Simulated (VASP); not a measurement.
# LaN in VASP: notebook

Runs on LaN. Level: PBE+D3(BJ). Tasks: single point.

All numbers are computed with VASP 6.6.1; they aren't measurements. Logs are shortened: lines on timing, memory, paths and dates and some standing lists are left out, and cuts for length are marked.

### 1 The structure

The cell holds a slab with vacuum, 2 atoms: a = 3.520 Å, b = 3.520 Å, c = 28.000 Å, α = 90.00°, β = 90.00°, γ = 90.00°.

The cell was built by a generator and needn't be a form met in nature.

### 2 Single point, PBE+D3(BJ)

INCAR

```
SYSTEM = LaN
PREC = Accurate
ENCUT = 520
EDIFF = 1E-6
ISMEAR = 0
SIGMA = 0.1
LREAL = .False.
LASPH = .True.
NELM = 80
ALGO = Normal
ISIF = 2
LWAVE = .False.
LCHARG = .False.
LDIPOL = .True.
IDIPOL = 3
DIPOL = 0.5 0.5 0.500
GGA = PE
IVDW = 12
NBANDS = 15
```

KPOINTS

```
Automatic mesh
0
Gamma
  12 12 1
  0 0 0
```

POSCAR

```
LaN
1.0
    3.5199848283      0.0000000000      0.0000000000
    0.0000000000      3.5199848283      0.0000000000
    0.0000000000      0.0000000000     28.0000000000
La N
1 1
Direct
    0.0000000000      0.0000000000      0.4999933642
    0.5000000000      0.5000000000      0.5000066358
```

Potentials or basis: VASP PAW PBE potentials, release 64 (La, N).

On the command line:

```
$ cat potpaw_PBE.64/La/POTCAR potpaw_PBE.64/N/POTCAR > POTCAR
$ mpirun -np 1 vasp_std > vasp.out
```

OUTCAR:

```text
SYSTEM = LaN
   PREC = Accurate
   ENCUT = 520
   EDIFF = 1E-6
   ISMEAR = 0
   LREAL = .False.
   LASPH = .True.
   NELM = 80
   ISIF = 2
   GGA = PE
   IVDW = 12
 IVDW          = 12

 ion  position               nearest neighbor table
   1  0.000  0.000  0.500-   2 2.49   2 2.49   2 2.49   2 2.49
   2  0.500  0.500  0.500-   1 2.49   1 2.49   1 2.49   1 2.49

  LATTYP: Found a simple tetragonal cell.
 ALAT       =     3.5199848283
 C/A-ratio  =     7.9545797399

  Lattice vectors:

 A1 = (   3.5199848283,   0.0000000000,   0.0000000000)
 A2 = (   0.0000000000,   3.5199848283,   0.0000000000)
 A3 = (   0.0000000000,   0.0000000000,  28.0000000000)

Analysis of symmetry for initial positions (statically):
=====================================================================
 Subroutine PRICEL returns:
 Original cell was already a primitive cell.

 Routine SETGRP: Setting up the symmetry group for a
 simple tetragonal supercell.

 Subroutine GETGRP returns: Found  8 space group operations
 (whereof  8 operations were pure point group operations)
 out of a pool of 16 trial point group operations.

The static configuration has the point symmetry C_4v.

Analysis of symmetry for dynamics (positions and initial velocities):
=====================================================================
 Subroutine PRICEL returns:
 Original cell was already a primitive cell.

 Routine SETGRP: Setting up the symmetry group for a
 simple tetragonal supercell.

 Subroutine GETGRP returns: Found  8 space group operations
 (whereof  8 operations were pure point group operations)
 out of a pool of 16 trial point group operations.

The dynamic configuration has the point symmetry C_4v.

 Subroutine INISYM returns: Found  8 space group operations
 (whereof  8 operations are pure point group operations),
 and found     1 'primitive' translations

----------------------------------------------------------------------------------------

                                     Primitive cell

  volume of cell :     346.9282

  direct lattice vectors                    reciprocal lattice vectors
     3.519984828  0.000000000  0.000000000     0.284092134  0.000000000  0.000000000
     0.000000000  3.519984828  0.000000000     0.000000000  0.284092134  0.000000000
     0.000000000  0.000000000 28.000000000     0.000000000  0.000000000  0.035714286

  length of vectors
     3.519984828  3.519984828 28.000000000     0.284092134  0.284092134  0.035714286

  position of ions in fractional coordinates (direct lattice)
     0.000000000  0.000000000  0.499993364
     0.500000000  0.500000000  0.500006636

  ion indices of the primitive-cell ions
   primitive index   ion index
                 1           1
                 2           2

----------------------------------------------------------------------------------------

 KPOINTS: Automatic mesh

Automatic generation of k-mesh.
 Grid dimensions read from file:
 generate k-points for:   12   12    1

 Generating k-lattice:

  Cartesian coordinates                     Fractional coordinates (reciprocal lattice)
     0.023674344  0.000000000  0.000000000     0.083333333  0.000000000  0.000000000
     0.000000000  0.023674344  0.000000000     0.000000000  0.083333333  0.000000000
     0.000000000  0.000000000  0.035714286     0.000000000  0.000000000  1.000000000

  Length of vectors
     0.023674344  0.023674344  0.035714286

  Shift w.r.t. Gamma in fractional coordinates (k-lattice)
     0.000000000  0.000000000  0.000000000

 Subroutine IBZKPT returns following result:
 ===========================================

 Found     28 irreducible k-points:

 Following reciprocal coordinates:
            Coordinates               Weight
  0.000000  0.000000  0.000000      1.000000
  0.083333  0.000000  0.000000      4.000000
  0.166667  0.000000  0.000000      4.000000
  0.250000  0.000000  0.000000      4.000000
  0.333333  0.000000  0.000000      4.000000
  0.416667  0.000000  0.000000      4.000000
[... 16 lines left out ...]
  0.333333  0.333333  0.000000      4.000000
  0.416667  0.333333  0.000000      8.000000
 [... further k-points ...]
   k-points           NKPTS =     28   k-points in BZ     NKDIM =     28   number of bands    NBANDS=     15
   number of dos      NEDOS =    301   number of ions     NIONS =      2
   total plane-waves  NPLWV = 164640
   dimension x,y,z NGX =    28 NGY =   28 NGZ =  210
   dimension x,y,z NGXF=    56 NGYF=   56 NGZF=  420
   ions per type =               1   1
   NGX,Y,Z   is equivalent  to a cutoff of  13.22, 13.22, 12.47 a.u.
   NGXF,Y,Z  is equivalent  to a cutoff of  26.45, 26.45, 24.94 a.u.
 SYSTEM =  LaN
   PREC   = accura    normal or accurate (medium, high low for compatibility)
   ISTART =      0    job   : 0-new  1-cont  2-samecut
   ICHARG =      2    charge: 1-file 2-atom 10-const
   ISPIN  =      1    spin polarized calculation?
   LNONCOLLINEAR =      F non collinear calculations
   LSORBIT =      F    spin-orbit coupling
   LASPH  =      T    aspherical Exc in radial PAW
   ENCUT  =  520.0 eV  38.22 Ry    6.18 a.u.   6.54  6.54 52.06*2*pi/ulx,y,z
   NELM   =     80;   NELMIN=  2; NELMDL= -5     # of ELM steps
   EDIFF  = 0.1E-05   stopping-criterion for ELM
   LREAL  =      F    real-space projection
   EDIFFG = 0.1E-04   stopping-criterion for IOM
   NSW    =      0    number of steps for IOM
   IBRION =     -1    ionic relax: 0-MD 1-quasi-New 2-CG
   NFREE  =      0    steps in history (QN), initial steepest desc. (CG)
   ISIF   =      2    stress and relaxation
   ISYM   =      2    0-nonsym 1-usesym 2-fastsym
   POTIM  = 0.5000    time-step for ionic-motion
   TEBEG  =    0.0;   TEEND  =   0.0 temperature during run
   PSTRESS=    0.0 pullay stress
   NELECT =      16.0000    total number of electrons
   NUPDOWN=      -1.0000    fix difference up-down
   EMIN   =  10.00;   EMAX   =-10.00  energy-range for DOS
   EFERMI =   0.00;   METHOD = LEGACY
   ISMEAR =     0;   SIGMA  =   0.10  broadening in eV -4-tet -1-fermi 0-gaus
   EFERMI_NEDOS =   21; number of points for ismear=-14 and -15
   IALGO  =     38    algorithm
   IMIX   =      4    mixing-type and parameters
     AMIX     =   0.40;   BMIX     =  1.00
     AMIX_MAG =   1.60;   BMIX_MAG =  1.00
  volume/ion in A,a.u.               =     173.46      1170.59
  Fermi-wavevector in a.u.,A,eV,Ry     =   0.587086  1.109431  4.689517  0.344670
  Thomas-Fermi vector in A             =   1.633822
   LORBIT       =      0    0 simple, 1 ext, 2 COOP (PROOUT), +10 PAW based schemes
   GGA     = PE    functional components
   LHFCALC =     F    Hartree Fock is set to
   AEXX    =    0.0000 exact exchange contribution
   IVDW    =    12    specifies the selected vdW correction
   LEPSILON=     F    determine dielectric tensor
   LRPA    =     F    only Hartree local field effects (RPA)
 non-spin polarized calculation
 Gauss-broadening in eV      SIGMA  =   0.10
  energy-cutoff  :      520.00
  volume of cell :      346.93
 maximum number of plane-waves:      9417
 NGX is ok and might be reduce to    28
   NGX = 13   NGY = 13   NGZ =105

 number of electron      15.9999999 magnetization

 dipolmoment           0.000000      0.000000      0.000103 electrons x Angstroem

 Free energy of the ion-electron system (eV)
  ---------------------------------------------------
  ext. energy  EPLUGINS =         0.00000000
  ---------------------------------------------------
  free energy    TOTEN  =       -14.51270751 eV

  energy without entropy =      -14.50690863  energy(sigma->0) =      -14.50980807

 E-fermi :  -1.0583     XC(G=0):  -1.7492

 val. band max:       -1.0711858076   @ k =   0.0833   0.0000   0.0000
 cond. band min:      -0.9979392012   @ k =   0.0833   0.0833   0.0000
 fundamental gap:      0.0732466065
 Fermi energy:        -1.0582839846

 k-point     1 :       0.0000    0.0000    0.0000
  band No.  band energies     occupation
      1     -33.1176      2.00000
      2     -17.2275      2.00000
      3     -16.2789      2.00000
      4     -16.2789      2.00000
      5     -13.3571      2.00000
      6      -2.5800      2.00000
      7      -1.6758      2.00000
      8      -1.6758      2.00000
      9      -1.1473      1.79182
     10      -0.7601      0.00002
     11       0.3840      0.00000
     12       1.0809      0.00000
     13       1.4126      0.00000
     14       1.4798      0.00000
     15       1.7118      0.00000

 k-point     2 :       0.0833    0.0000    0.0000
  band No.  band energies     occupation
      1     -33.1074      2.00000
      2     -17.2158      2.00000
      3     -16.4976      2.00000
      4     -16.2619      2.00000
      5     -13.1415      2.00000
      6      -2.6379      2.00000
      7      -1.9307      2.00000
      8      -1.8410      2.00000
      9      -1.0712      1.14478
     10      -0.5194      0.00000
     11       0.4568      0.00000
     12       1.1635      0.00000
     13       1.4908      0.00000
     14       1.5613      0.00000
     15       1.6856      0.00000

 k-point     3 :       0.1667    0.0000    0.0000
  band No.  band energies     occupation
      1     -33.0792      2.00000
      2     -17.1837      2.00000
      3     -16.9876      2.00000
      4     -16.2151      2.00000
      5     -12.6564      2.00000
      6      -2.8013      2.00000
      7      -2.4791      2.00000
      8      -2.2625      2.00000
      9      -0.8515      0.00345
     10       0.0424      0.00000
     11       0.6758      0.00000
     12       1.4107      0.00000
     13       1.6278      0.00000
     14       1.7239      0.00000
     15       1.8039      0.00000

 k-point     4 :       0.2500    0.0000    0.0000
  band No.  band energies     occupation
      1     -33.0403      2.00000
      2     -17.5198      2.00000
      3     -17.1393      2.00000
      4     -16.1497      2.00000
      5     -12.1202      2.00000
      6      -3.1086      2.00000
      7      -3.0335      2.00000
      8      -2.7809      2.00000
      9      -0.4997      0.00000
     10       0.7634      0.00000
     11       1.0378      0.00000
     12       1.6040      0.00000
     13       1.8177      0.00000
     14       2.0247      0.00000
     15       2.0408      0.00000
[... 307 lines left out ...]
 k-point    22 :       0.5000    0.2500    0.0000
  band No.  band energies     occupation
      1     -32.8913      2.00000
      2     -17.9658      2.00000
      3     -16.9767      2.00000
      4     -16.7751      2.00000
      5     -12.4547      2.00000
      6      -3.0280      2.00000
      7      -2.5667      2.00000
      8      -2.2804      2.00000
      9       1.0769      0.00000
     10       1.2797      0.00000
     11       1.3732      0.00000
     12       1.7429      0.00000
     13       2.0662      0.00000
     14       2.0864      0.00000
     15       2.1528      0.00000

 k-point    23 :       0.3333    0.3333    0.0000
  band No.  band energies     occupation
      1     -32.8929      2.00000
      2     -17.5626      2.00000
      3     -17.1674      2.00000
      4     -16.9795      2.00000
      5     -12.6246      2.00000
      6      -2.8451      2.00000
      7      -2.7888      2.00000
      8      -1.3278      1.99986
      9       0.6520      0.00000
     10       0.9480      0.00000
     11       1.4565      0.00000
     12       1.8788      0.00000
     13       2.0172      0.00000
     14       2.1041      0.00000
     15       2.1440      0.00000

 k-point    24 :       0.4167    0.3333    0.0000
  band No.  band energies     occupation
      1     -32.8659      2.00000
      2     -17.6575      2.00000
      3     -17.1564      2.00000
      4     -16.9509      2.00000
      5     -12.9225      2.00000
      6      -2.7429      2.00000
      7      -2.2075      2.00000
      8      -1.3572      1.99998
      9       0.5788      0.00000
     10       1.1136      0.00000
     11       1.3625      0.00000
     12       1.9227      0.00000
     13       2.0674      0.00000
     14       2.1052      0.00000
     15       2.1712      0.00000

 [... further k-points ...]

------------------------ aborting loop because EDIFF is reached ----------------------------------------

 vacuum level on the upper side and lower side of the slab       (xc-potential included)        -0.007        -0.009

 Edisp (eV)   -0.22200

 E8    (eV) :    -0.1139

  FORCE on cell =-STRESS in cart. coord.  units (eV):
  Direction    XX          YY          ZZ          XY          YZ          ZX
  --------------------------------------------------------------------------------------
  -------------------------------------------------------------------------------------
  Total      -0.05757    -0.05757    -0.01831     0.00000     0.00000     0.00000
  in kB      -0.26587    -0.26587    -0.08457     0.00000     0.00000     0.00000
  external pressure =       -0.21 kB  Pullay stress =        0.00 kB

 VOLUME and BASIS-vectors are now :
 -----------------------------------------------------------------------------
  energy-cutoff  :      520.00
  volume of cell :      346.93
      direct lattice vectors                 reciprocal lattice vectors
     3.519984828  0.000000000  0.000000000     0.284092134  0.000000000  0.000000000
     0.000000000  3.519984828  0.000000000     0.000000000  0.284092134  0.000000000
     0.000000000  0.000000000 28.000000000     0.000000000  0.000000000  0.035714286

 POSITION                                       TOTAL-FORCE (eV/Angst)
 -----------------------------------------------------------------------------------
      0.00000      0.00000     13.99981         0.000000     -0.000000      0.000207
      1.75999      1.75999     14.00019         0.000000      0.000000     -0.000207
 -----------------------------------------------------------------------------------
    total drift:                                0.000000      0.000000      0.000015

  FREE ENERGIE OF THE ION-ELECTRON SYSTEM (eV)
  ---------------------------------------------------
  free  energy   TOTEN  =       -14.7347114775 eV

  energy  without entropy=      -14.7289125979  energy(sigma->0) =      -14.73181204

 vacuum level on the upper side and lower side of the slab         1.199         1.197
```

It took 7.5 min on 1 thread of Intel Xeon Platinum 8488C (Sapphire Rapids), shared host; peak memory 0.54 GiB.

Results:

```
Free energy                : -14.7347 eV
Band gap on the k mesh     : none (metal or under the smearing width)
Dispersion energy per atom : -0.111 eV
```

The run has no spin-orbit coupling, so splittings on La are missing.

(Part 1 of 2 ends here.)
